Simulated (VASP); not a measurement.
A cell of SrF$_{2}$ (fluorite) near equilibrium:

```xyz
3
Lattice="0.0000 2.8831 2.8831 2.8831 0.0000 2.8831 2.8831 2.8831 0.0000" Properties=species:S:1:pos:R:3 pbc="T T T"
Sr     0.0000     0.0000     0.0000
F      1.4415     1.4415     1.4415
F      4.3246     4.3246     4.3246
```

Level of theory: PBEsol GGA, VASP's PBE PAW potentials (set 64) (plane waves; VASP).

```tsv
run	ΔE (meV/atom)	σxx	σyy	σzz	largest shear component, with its sign (GPa)	largest force (eV/Å)	gap (eV)
as it is	0.0	-0.02	-0.02	-0.02	0.00	0.000	6.85
after one change	0.7	0.87	0.48	0.87	0.00	0.000	6.89
```
Stress is in GPa, positive when the cell is compressed; gaps are those on the k-mesh, and 0.00 means metallic. The plane-wave basis and FFT grid are set anew for each run, so a ΔE below 1 meV/atom is only rough; the stresses are the surer guide.

Task: What was changed between the two runs?
(A) biaxial strain of -0.5 % in the xz plane
(B) uniaxial strain of +2.0 % along x
(C) atom 1 (Sr) moved by 0.025 Å along y
(D) isotropic strain of -4.0 %

Result: A, biaxial strain of -0.5 % in the xz plane

The compound is SrF2 in the fluorite structure.
